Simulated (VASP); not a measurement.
Input of a VASP 6.6.1 run:

The input INCAR:

```
SYSTEM = NbTe2
  PREC = Accurate
  ENCUT = 520
  EDIFF = 1E-6
  ISMEAR = 0
  SIGMA = 0.1
  LREAL = .False.
  LASPH = .True.
  NELM = 100
  ALGO = Fast
  ISIF = 2
  LWAVE = .False.
  LCHARG = .True.
  LDIPOL = .True.
  IDIPOL = 3
  DIPOL = 0.5 0.5 0.500
  GGA = PE
  IVDW = 12
  LELF = .True.
  LVHAR = .True.
  LVACPOTAV = .True.
  NBANDS = 20
```

Contents of KPOINTS:

```
Automatic mesh
0
Gamma
  15 15 1
  0 0 0
```

Contents of POSCAR:

```
NbTe2
1.0
    3.4504340003      0.0000000000      0.0000000000
   -1.7252170002      2.9881634983      0.0000000000
    0.0000000000      0.0000000000     32.0000000000
Nb Te
1 2
Direct
    0.0000000000      0.0000000000      0.5000000000
    0.3333333333      0.6666666667      0.5607053926
    0.6666666667      0.3333333333      0.4392946074
```

Potentials or basis: VASP PAW PBE potentials, release 64 (Nb_sv, Te).

The run is started by

```sh
$ cat potpaw_PBE.64/Nb_sv/POTCAR potpaw_PBE.64/Te/POTCAR > POTCAR
$ mpirun -np 1 vasp_std > vasp.out
```

Question: Estimate the work function of the upper face.

Answer: 4.46 eV.

Question: Predict the dispersion energy per atom.

Answer: -0.424 eV.

Question: Estimate the band gap on the k mesh.

Answer: None (metal or under the smearing width).

Question: Predict the work function of the lower face.

Answer: 4.46 eV.

Forces on the atoms (eV/Å):
```
Nb   0.000  0.000  0.000
Te   0.000  0.000 -0.010
Te   0.000  0.000  0.010
```

Spin-orbit coupling is left out, which matters for the levels of Te.

The PBE+D3(BJ) single point behind this (3 atoms in its input) needed 4.6 min of wall time on one MPI rank of Intel Xeon Platinum 8488C (Sapphire Rapids). The host was shared, so the time is rough.
